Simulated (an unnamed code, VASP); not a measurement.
# Cross-check of Si (linear Si chain) between VASP and the unnamed code

One calculation is typed for both programs; each brings its own data sets. How far apart do they land? The cell is taken from a series of runs on this material, whose earlier steps may have relaxed, scaled, displaced or heated it; both programs get it as it stands.

Method: plane waves, with VASP 6.6.1 beside it; PBE, in the unnamed code.

**1. The starting structure**

The cell holds 1 atom: 1 Si. Its edges and angles: a = 7.500 Å, b = 7.500 Å, c = 1.957 Å, α = 90.0°, β = 90.0°, γ = 90.0°. Vacuum lies along a and b. The structure's axis is c.

**2. The unnamed code: single point, PBE, pair 1**

The unnamed code runs on its default PAW (the set named soft_2) files.

A single point takes one fixed geometry, so differences don't come from the geometry; what else differs is listed under the comparison.

Contents of input.yaml:

```yaml
crystal:
  lattice:
    - [7.5, 0.0, 0.0]
    - [0.0, 7.5, 0.0]
    - [0.0, 0.0, 1.957434838]
  atoms:
    - { symbol: Si, position: [0.5, 0.5, 0.0], spin: 0.3 }
magnetization:
  spin_polarized: true
kpoints:
  mp_grid: { grid: [1, 1, 41] }
scf:
  occupations: { method: fermi_dirac, width: 0.05 }
hamiltonian:
  xc: pbe
output:
  transmission:
    e_range: [-2, 2]
    de: 0.035
    kmesh: [1, 1]
    reduced_basis: true
    leads: [[0, 0]]
  stress: true
```

Run with:

```
$ dft run input.yaml --threads 4 --pin off --max-ram 8192MiB --backend cpu --events-out ev --progress --plain --runs-dir out
```

Numbers of over 12 decimals in the logs are rounded to 6 here.

The program printed:

```text
Engine: dft, aarch64-unknown-linux-gnu
Pseudopotentials: kind: paw
Pseudopotential: Si, paw, valence charge 4, recommended cutoff 420 eV (normal), Si.paw
Functional definition: PBE
  parameter kappa = 0.804
  parameter beta = 0.066725
  exchange = pbe_x(kappa = kappa, mu = beta*pi^2/3)
  correlation = pbe_c(beta = beta)
Crystal: 1 atoms, lattice volume = 110.106 Å³
Basis set: ecut = 420 eV, 2119 PW (Γ)
Bands: 7, of which v1, the nominal top of the filled ones, is band 2 counted from 1 (1 counted from 0)
Symmetry: 16 space group operations
Space group: P4/mmm (ITA 123), of the structure as read, at distance tolerance 4.8e-5 Å
Magnetic group: BNS 123.339 (UNI 999), of the structure as read, at distance tolerance 4.8e-5 Å
k-points: 21 of 41
Non-local potential: Si, projectors of the file, l = 0: 2, l = 1: 2, l = 2: 2
PAW form: soft (Blöchl's): semilocal exchange-correlation on the pseudo side does not see the compensation charge
PAW one-centre angular grid: Si, 110 points (default); XC on 64 Gauss nodes
Initial density: superposition of atomic densities (neutral atoms: chi_scale 0, normalization atom)
Starting moments: Σ|m| = 0.3 μB on 1 of 1 site
Initial wavefunctions: pseudopotential atomic-orbital guess
Functional: x = pbe(κ = 0.804, μ = 0.219515), c = pbe(β = 0.066725)
SCF iter   1: F=—  HF=-633.781802 eV  |F-HF|=—  |Δ(HF+E_count)|=         —  Δρ=1.35e-2 (↑1.13e-2 ↓1.35e-2)  dr2=8.04e-1  dr2_m=8.75e-3  M=0.056 μB ∫|m|=0.056 μB  β_m=0.30  ethr=3.10e-3  ⟨swp⟩=6.5  Hψ=3245  notcnv=0
preconditioner: auto → none  [insulator: Δε(μ)=0.289 eV  Ē_g=9.495 eV  σ=0.050 eV  W_gap=0.53  n_scr=8 (ndim 8)  ℏωp=6.1 eV  f_vac=0.507  D(μ)=0.57/eV (n_scr^D=4)  ε∞_Penn≈1.4]
SCF iter   2: F=—  HF=-633.559669 eV  |F-HF|=—  |Δ(HF+E_count)|=   2.22e-1  Δρ=8.32e-3 (↑6.84e-3 ↓8.32e-3)  dr2=2.56e-1  dr2_m=4.80e-3  M=0.049 μB ∫|m|=0.049 μB  β_m=0.30  ethr=3.10e-3  ⟨swp⟩=2.8  Hψ=797  notcnv=0  defer=15
preconditioner: auto → LDOS  [metal: Δε(μ)=0.220 eV  Ē_g=9.497 eV  σ=0.050 eV  W_gap=0.49  n_scr=8 (ndim 8)  ℏωp=6.3 eV  f_vac=0.535  D(μ)=0.54/eV (n_scr^D=4)]
spin=Collinear: LDOS preconditioning applied to the charge; magnetization (m = ρ↑ − ρ↓) channel mixes plain (no charge-response kernel on spin).
SCF iter   3: F=—  HF=-633.471250 eV  |F-HF|=—  |Δ(HF+E_count)|=   8.84e-2  Δρ=2.49e-3 (↑2.49e-3 ↓1.74e-3)  dr2=1.17e-2  dr2_m=2.53e-3  M=0.044 μB ∫|m|=0.044 μB  β_m=0.30  ethr=3.10e-3  ⟨swp⟩=2.4  Hψ=575  notcnv=0  defer=15
SCF iter   4: F=—  HF=-633.470770 eV  |F-HF|=—  |Δ(HF+E_count)|=   4.80e-4  Δρ=1.70e-3 (↑1.22e-3 ↓1.70e-3)  dr2=3.80e-3  dr2_m=1.35e-3  M=0.039 μB ∫|m|=0.039 μB  β_m=0.30  ethr=2.93e-4  ⟨swp⟩=2.3  Hψ=541  notcnv=0  defer=21
SCF iter   5: F=—  HF=-633.470663 eV  |F-HF|=—  |Δ(HF+E_count)|=   1.07e-4  Δρ=9.18e-4 (↑9.18e-4 ↓8.48e-4)  dr2=5.90e-5  dr2_m=7.62e-4  M=0.033 μB ∫|m|=0.033 μB  β_m=0.30  ethr=9.49e-5  ⟨swp⟩=2.6  Hψ=445  notcnv=0  defer=21
SCF iter   6: F=—  HF=-633.471471 eV  |F-HF|=—  |Δ(HF+E_count)|=   8.08e-4  Δρ=6.77e-4 (↑6.53e-4 ↓6.77e-4)  dr2=8.50e-6  dr2_m=4.44e-4  M=0.028 μB ∫|m|=0.028 μB  β_m=0.30  ethr=1.47e-6  ⟨swp⟩=2.2  Hψ=506  notcnv=0  defer=21
SCF iter   7: F=—  HF=-633.471870 eV  |F-HF|=—  |Δ(HF+E_count)|=   3.99e-4  Δρ=5.15e-4 (↑5.14e-4 ↓5.15e-4)  dr2=6.54e-8  dr2_m=2.67e-4  M=0.024 μB ∫|m|=0.024 μB  β_m=0.30  ethr=2.50e-9  ⟨swp⟩=8.0  Hψ=2199  notcnv=0
Mixer restart at iter 7: flushing history
spin-set hold released at iteration 7 (site moments contracting): the magnetisation degrees of freedom join the quasi-Newton model from the next iteration; the mixer history was flushed
SCF iter   8: F=—  HF=-633.472114 eV  |F-HF|=—  |Δ(HF+E_count)|=   2.44e-4  Δρ=4.04e-4 (↑4.03e-4 ↓4.04e-4)  dr2=3.50e-8  dr2_m=1.64e-4  M=0.020 μB ∫|m|=0.020 μB  β_m=0.60  ethr=1.64e-9  ⟨swp⟩=7.2  Hψ=1734  notcnv=0
SCF iter   9: F=—  HF=-633.472550 eV  |F-HF|=—  |Δ(HF+E_count)|=   4.36e-4  Δρ=6.91e-5 (↑6.91e-5 ↓6.89e-5)  dr2=1.79e-10  dr2_m=4.80e-6  M=0.005 μB ∫|m|=0.005 μB  β_m=0.82  ethr=8.75e-10  ⟨swp⟩=9.3  Hψ=2064  notcnv=0
SCF iter  10: F=—  HF=-633.472570 eV  |F-HF|=—  |Δ(HF+E_count)|=   2.04e-5  Δρ=1.82e-5 (↑1.82e-5 ↓1.82e-5)  dr2=8.89e-11  dr2_m=3.34e-7  M=0.001 μB ∫|m|=0.001 μB  β_m=0.91  ethr=4.47e-12  ⟨swp⟩=7.5  Hψ=1767  notcnv=0
SCF iter  11: F=—  HF=-633.472572 eV  |F-HF|=—  |Δ(HF+E_count)|=   1.31e-6  Δρ=9.12e-7 (↑9.12e-7 ↓9.05e-7)  dr2=4.16e-12  dr2_m=8.31e-10  M=-0.000 μB ∫|m|=0.000 μB  β_m=0.96  ethr=2.22e-12  ⟨swp⟩=6.8  Hψ=1619  notcnv=0
SCF iter  12: F=—  HF=-633.472572 eV  |F-HF|=—  |Δ(HF+E_count)|=   2.46e-9  Δρ=8.87e-8 (↑8.48e-8 ↓8.87e-8)  dr2=5.33e-13  dr2_m=7.48e-12  M=0.000 μB ∫|m|=0.000 μB  β_m=0.98  ethr=1.00e-12  ⟨swp⟩=3.0  Hψ=557  notcnv=0
SCF iter  13: F=-633.472572 eV  HF=-633.472572 eV  |F-HF|=0.00e0  |Δ(HF+E_count)|=  2.61e-11  Δρ=8.13e-9 (↑8.13e-9 ↓7.63e-9)  dr2=6.77e-14  dr2_m=4.70e-14  M=-0.000 μB ∫|m|=0.000 μB  ethr=1.00e-12  ⟨swp⟩=2.0  Hψ=541  notcnv=0
SCF 1 converged in 13 iterations: F = -633.472572 eV  dr2 = 6.77e-14
  greatest PAW one-centre occupation: 0.650 electrons in one spin orbital (limit 2), on the Si atom at site 0 (counted from 0), in its partial waves of l = 0
WARN: the starting moments were not kept: the SCF closed with an absolute magnetisation of 2.4e-7 μB, where they sum to 0.3 μB in size (1 site). That is at most 0.1 of that sum. Measured as dr2_m measures the in/out step, that magnetisation stands 1.2e-14 eV from none, at or under the dr2_threshold of 1.0e-7 eV: it is no larger than a step whose dr2_m would equal this threshold. The system may hold no moment; this SC [...]
transmission: 6 of 36 steps passed
transmission: 9 of 36 steps passed
[...]
transmission: 36 of 36 steps passed
SCF converged after 13 iterations
Magnetization: -0.0000 μB (2.0000 up, 2.0000 down)
Absolute magnetization: 0.0000 μB (∫|ρ↑−ρ↓|, with the PAW one-centre terms)
Spin contamination: 0.0000 ħ² per cell (⟨S²⟩ above its minimum at these occupations)
Per-site moments (μB) at R_I (Å): [(9.722257470225902e-9, 0.807442)]
Free energy (F): -633.472572 eV
Harris-Foulkes:  -633.472572 eV  (|F-HF|=0.00e0)
Internal energy: -633.467035 eV  (E = F + TS)
E sigma→0 (E₀):  -633.469803 eV
Entropy (-TS):   -0.005537 eV (-5.537 meV/atom)
Fermi energy:    -2.985727 eV
--- Per-component energies (eV) ---
  E_band       = -30.560882
  E_kinetic    = 40.517844
  E_local      = -198.154336  (includes V_loc(G=0)·N_el)
  E_nonlocal   = 27.582314
  E_hartree    = 73.862311
  E_xc         = -54.339992
  E_vxc        = -45.474456  (∫ρ·V_xc dr)
  E_paw        = -513.142799  (= ΣΔE_a)
  E_vpaw       = -2.756874  (= ΣTr[D̂ρ^β])
  E_aug_tail   = 0.000006  (compensation charges beyond the density's cutoff)
  E_ewald      = -9.792383
  E_smearing   = -0.005537  (= −TS)
  E_closure    = -0.000000  (closes the sum)
  Σ components = -633.472572   (vs F -633.472572, Δ=0.00e0)
--- Stress (GPa, compression-positive) ---
        0.154195       0.000000       0.000000
        0.000000       0.154195       0.000000
        0.000000       0.000000      10.287451
  P = ⅓ Tr σ = 3.5319 GPa (35.319 kbar)
--- Band table (eV; the first three rows and the last of 42) ---
  k-point 0 ↑: bands = ["-13.5845", "-5.1511", "-5.1511", "0.3059", "1.7569", "2.6394", "3.7450"]
  k-point 1 ↑: bands = ["-13.5629", "-5.1299", "-5.1299", "0.3278", "1.7801", "2.6626", "3.7679"]
  k-point 2 ↑: bands = ["-13.4979", "-5.0666", "-5.0666", "0.3933", "1.8498", "2.7320", "3.8367"]
  k-point 20 ↓: bands = ["-6.9000", "-2.0103", "3.2776", "3.2776", "4.1498", "4.1498", "9.6498"]
--- Transmission ---
  basis      : 497 plane waves across, 3 finite elements along
  points     : 1, standing for a mesh of 1 x 1
  filling    : by the input's occupations and mesh, since the crystals that have channels conduct as metals do. If one of these is a semiconductor, that mesh has misplaced its level
  energies   : 115 from -2.000000 to 1.990000 eV about the Fermi level, 0.035000 eV apart; the leads are filled to 0.000000 eV, and channels, transmission and decay are at -0.005000 eV
  crystal 0  : Si1, at the sites [0, 0], period 1.9574 Å: whole cells are its period
    offset         : up to 0.0000 Å between an atom of the period and one for which it stands
    filled         : 52.2 meV under the level at which it is neutral
    channels       : 2.000000e0 up, 2.000000e0 down
    conductance    : 2.7549e14 S/m² at 300 K; may be off by some 0.0 % by where its bands' edges are placed, 0.0 % from the distance to neutral
```

Wall time 15 s (4 threads of Arm Neoverse V1, shared host).

The column dr2 measures how far the density is from self-consistency, as an energy; F and HF (Harris–Foulkes) agree once it is small.

**3. VASP: single point, PBE, pair 1**

The same cell, functional, mesh and smearing now go to VASP, with its own data sets.

Lines of VASP's logs that name or quote its potential files are left out.

Contents of INCAR:

```
SYSTEM = Si
PREC = Accurate
ENCUT = 500
EDIFF = 1E-06
NELM = 200
ISMEAR = -1
SIGMA = 0.05
LREAL = .FALSE.
ALGO = Normal
GGA = PE
NBANDS = 8
ISPIN = 2
MAGMOM = 0
LORBIT = 11
LWAVE = .FALSE.
LCHARG = .FALSE.
ISIF = 2
LASPH = .TRUE.
GGA_COMPAT = .FALSE.
```

Contents of POSCAR:

```
Si
1.0
    7.5000000000      0.0000000000      0.0000000000
    0.0000000000      7.5000000000      0.0000000000
    0.0000000000      0.0000000000      1.9574348380
Si
1
Direct
    0.5000000000      0.5000000000      0.0000000000
```

Contents of KPOINTS:

```
Automatic mesh
0
Gamma
1 1 41
0 0 0
```

Potentials, in the order of the species: Si (PBE family, release 64).

Run with:

```
$ mpirun -np 1 vasp_std
```

The program printed:

```text
[banner, memory and clock lines left out]
running    1 mpi-ranks, on    1 nodes
 distrk:  each k-point on    1 cores,    1 groups
 distr:  one band on    1 cores,    1 groups

 POSCAR found type information on POSCAR Si
 POSCAR found :  1 types and       1 ions
 LDA part: xc-table for (Slater+PW92), standard interpolation
 POSCAR, INCAR and KPOINTS ok, starting setup
 FFT: planning ... GRIDC
 FFT: planning ... GRID_SOFT
 FFT: planning ... GRID
 WAVECAR not read
 entering main loop
       N       E                     dE             d eps       ncg     rms          rms(c)
DAV:   1     0.111943104302E+02    0.11194E+02   -0.14584E+03   672   0.321E+02
DAV:   2    -0.297434777863E+01   -0.14169E+02   -0.12563E+02   856   0.449E+01
DAV:   3    -0.344312952858E+01   -0.46878E+00   -0.45844E+00   960   0.106E+01
DAV:   4    -0.344576803904E+01   -0.26385E-02   -0.26385E-02  1000   0.957E-01
DAV:   5    -0.344578978976E+01   -0.21751E-04   -0.21751E-04  1072   0.790E-02    0.422E+00
DAV:   6    -0.319045927579E+01    0.25533E+00   -0.27175E-01   936   0.181E+00    0.244E+00
DAV:   7    -0.309064659336E+01    0.99813E-01   -0.39074E-01   888   0.221E+00    0.446E-01
DAV:   8    -0.309006834918E+01    0.57824E-03   -0.12639E-02   752   0.583E-01    0.145E-01
DAV:   9    -0.309017733785E+01   -0.10899E-03   -0.49967E-04   824   0.114E-01    0.148E-01
DAV:  10    -0.309052992122E+01   -0.35258E-03   -0.28142E-04   760   0.724E-02    0.520E-02
DAV:  11    -0.309103414138E+01   -0.50422E-03   -0.68286E-04   672   0.958E-02    0.870E-02
DAV:  12    -0.309106608789E+01   -0.31947E-04   -0.10226E-05  1104   0.198E-02    0.431E-02
DAV:  13    -0.309127985455E+01   -0.21377E-03   -0.43529E-05   704   0.296E-02    0.347E-02
DAV:  14    -0.309129411186E+01   -0.14257E-04   -0.31115E-06   832   0.839E-03    0.166E-02
DAV:  15    -0.309130107394E+01   -0.69621E-05   -0.97632E-07   808   0.395E-03    0.433E-03
DAV:  16    -0.309131564619E+01   -0.14572E-04   -0.18701E-06   704   0.651E-03    0.194E-03
DAV:  17    -0.309131571692E+01   -0.70731E-07   -0.23902E-08  1016   0.760E-04
   1 F= -.30913157E+01 E0= -.30885472E+01  d E =-.553712E-02  mag=     0.0000
```

OUTCAR, selected parts (step 3):

```text
ion  position               nearest neighbor table
   1  0.500  0.500  0.000-

  LATTYP: Found a simple tetragonal cell.
 ALAT       =     7.5000000000
 C/A-ratio  =     0.2609913117

 Subroutine GETGRP returns: Found 16 space group operations
 (whereof 16 operations were pure point group operations)

The static configuration has the point symmetry D_4h.

 Found     21 irreducible k-points:

   k-points           NKPTS =     21   k-points in BZ     NKDIM =     21   number of bands    NBANDS=      8

   dimension x,y,z NGX =    56 NGY =   56 NGZ =   14
   dimension x,y,z NGXF=   112 NGYF=  112 NGZF=   28

   ENCUT  =  500.0 eV  36.75 Ry    6.06 a.u.  13.67 13.67  3.57*2*pi/ulx,y,z

   NELECT =       4.0000    total number of electrons

 k-points in reciprocal lattice and weights: Automatic mesh
   0.00000000  0.00000000  0.00000000       0.024
   0.00000000  0.00000000  0.02439024       0.049
   0.00000000  0.00000000  0.04878049       0.049
   0.00000000  0.00000000  0.07317073       0.049
   0.00000000  0.00000000  0.09756098       0.049
   0.00000000  0.00000000  0.12195122       0.049
   0.00000000  0.00000000  0.14634146       0.049
   0.00000000  0.00000000  0.17073171       0.049
   0.00000000  0.00000000  0.19512195       0.049
[...]
0.00000000  0.00000000  0.46341463       0.049
   0.00000000  0.00000000  0.48780488       0.049

 average (electrostatic) potential at core
       1 -92.4368

 E-fermi :  -3.0616

 spin component 1
 k-point     1 :       0.0000    0.0000    0.0000
  band No.  band energies     occupation
      1     -13.6485      1.00000
      2      -5.2248      1.00000
      3      -5.2248      1.00000
      4       0.2314      0.00000
      5       1.6819      0.00000
      6       2.5622      0.00000
      7       3.6738      0.00000
      8       3.6738      0.00000

 k-point     2 :       0.0000    0.0000    0.0244
  band No.  band energies     occupation
      1     -13.6268      1.00000
      2      -5.2038      1.00000
      3      -5.2038      1.00000
      4       0.2533      0.00000
      5       1.7051      0.00000
      6       2.5853      0.00000
      7       3.6967      0.00000
      8       3.6967      0.00000

 k-point     3 :       0.0000    0.0000    0.0488
  band No.  band energies     occupation
      1     -13.5617      1.00000
      2      -5.1405      1.00000
      3      -5.1405      1.00000
      4       0.3190      0.00000
      5       1.7749      0.00000
      6       2.6548      0.00000
      7       3.7655      0.00000
      8       3.7655      0.00000

 k-point     4 :       0.0000    0.0000    0.0732
  band No.  band energies     occupation
      1     -13.4535      1.00000
      2      -5.0350      1.00000
      3      -5.0350      1.00000
      4       0.4280      0.00000
      5       1.8911      0.00000
      6       2.7706      0.00000
      7       3.8801      0.00000
      8       3.8801      0.00000

 k-point     5 :       0.0000    0.0000    0.0976
  band No.  band energies     occupation
      1     -13.3024      1.00000
      2      -4.8874      1.00000
      3      -4.8874      1.00000
      4       0.5795      0.00000
      5       2.0539      0.00000
      6       2.9326      0.00000
      7       4.0405      0.00000
      8       4.0405      0.00000

 k-point     6 :       0.0000    0.0000    0.1220
  band No.  band energies     occupation
      1     -13.1089      1.00000
      2      -4.6976      1.00000
      3      -4.6976      1.00000
      4       0.7723      0.00000
      5       2.2631      0.00000
      6       3.1409      0.00000
      7       4.2467      0.00000
      8       4.3005      0.00000

  Total        0.1032666      0.1032666      7.0019045      0.0000000      0.0000000      0.0000000
  in kB        1.5026590      1.5026590    101.8865666      0.0000000      0.0000000      0.0000000
  external PRESSURE =      34.9639615 kB  Pullay stress =       0.0000000 kB

  energy-cutoff  :      500.00
  volume of cell :      110.11
      direct lattice vectors                 reciprocal lattice vectors
     7.500000000  0.000000000  0.000000000     0.133333333  0.000000000  0.000000000
     0.000000000  7.500000000  0.000000000     0.000000000  0.133333333  0.000000000
     0.000000000  0.000000000  1.957434838     0.000000000  0.000000000  0.510872689

 POSITION                                       TOTAL-FORCE (eV/Angst)
 -----------------------------------------------------------------------------------
      3.75000      3.75000      0.00000         0.000000      0.000000      0.000000
 -----------------------------------------------------------------------------------
    total drift:                               -0.000000     -0.000000     -0.000000

  FREE ENERGIE OF THE ION-ELECTRON SYSTEM (eV)
  ---------------------------------------------------
  free  energy   TOTEN  =        -3.0913157169 eV

  energy  without entropy=       -3.0857786011  energy(sigma->0) =       -3.08854716

 total charge
# of ion       s       p       d       tot
------------------------------------------
    1        0.763   1.065   0.000   1.828

 magnetization (x)
# of ion       s       p       d       tot
------------------------------------------
    1        0.000   0.000   0.000   0.000

[... 6 further parts left out ...]
```

**4. Side by side**

Known differences besides the potentials themselves: the cutoff is 420 eV in the unnamed code and 500 eV in VASP. Total energies have different zeros and are not compared.

Compared:

```tsv
quantity	unnamed code	VASP	difference
pressure (GPa)	3.53	3.50	+0.04
```

**5. The unnamed code: single point, PBE, pair 2**

A single point takes one fixed geometry, so differences don't come from the geometry; what else differs is listed under the comparison. The cell compared in this pair holds 115.11 Å³, against 110.11 Å³ for the pair before.

The cell is taken from a series of runs on this material, whose earlier steps may have relaxed, scaled, displaced or heated it; both programs get it as it stands.

input.yaml, as its differences from that of step 2:

```diff
@@ -4,3 +4,3 @@
     - [0.0, 7.5, 0.0]
-    - [0.0, 0.0, 1.957434838]
+    - [0.0, 0.0, 2.0464091488]
   atoms:
@@ -10,3 +10,3 @@
 kpoints:
-  mp_grid: { grid: [1, 1, 41] }
+  mp_grid: { grid: [1, 1, 40] }
 scf:
```

Run with:

```
$ dft run input.yaml --threads 4 --pin off --max-ram 8192MiB --backend cpu --events-out ev --progress --plain --runs-dir out
```

The program printed:

```text
[...]
Crystal: 1 atoms, lattice volume = 115.111 Å³
Basis set: ecut = 420 eV, 2247 PW (Γ)
Bands: 7, of which v1, the nominal top of the filled ones, is band 2 counted from 1 (1 counted from 0)
Symmetry: 16 space group operations
[...]
k-points: 21 of 40
[...]
Starting moments: Σ|m| = 0.3 μB on 1 of 1 site
[...]
--- Transmission ---
  basis      : 497 plane waves across, 3 finite elements along
  points     : 1, standing for a mesh of 1 x 1
[...]
crystal 0  : Si1, at the sites [0, 0], period 2.0464 Å: whole cells are its period
[...]
filled         : 8.8 meV over the level at which it is neutral
    channels       : 3.000000e0 up, 3.000000e0 down
[...]
[key lines of the parts left out:]
SCF converged after 14 iterations
Magnetization: 0.0000 μB (2.0000 up, 2.0000 down)
Free energy (F): -633.667508 eV
Fermi energy:    -2.993352 eV
P = ⅓ Tr σ = 1.2685 GPa (12.685 kbar)
```

Run time: 14 s. Hardware: 4 threads of Arm Neoverse V1, shared host.

(Part 1 of 2 ends here.)

[Lines on the potential files, build, host, timing and source positions are cut from VASP's logs without a mark.]

[Logs are printed without paths, hosts, clocks, repeated set-up lines and the standing remarks that a program may print on its own settings, such as how far it seeks lower states.]

[Hosts, paths, dates, database ids (printed as entryN), source tags and the programs' standing remarks are cut or masked in the printed files.]

[VASP runs that did not converge can be left out without a line of their own.]
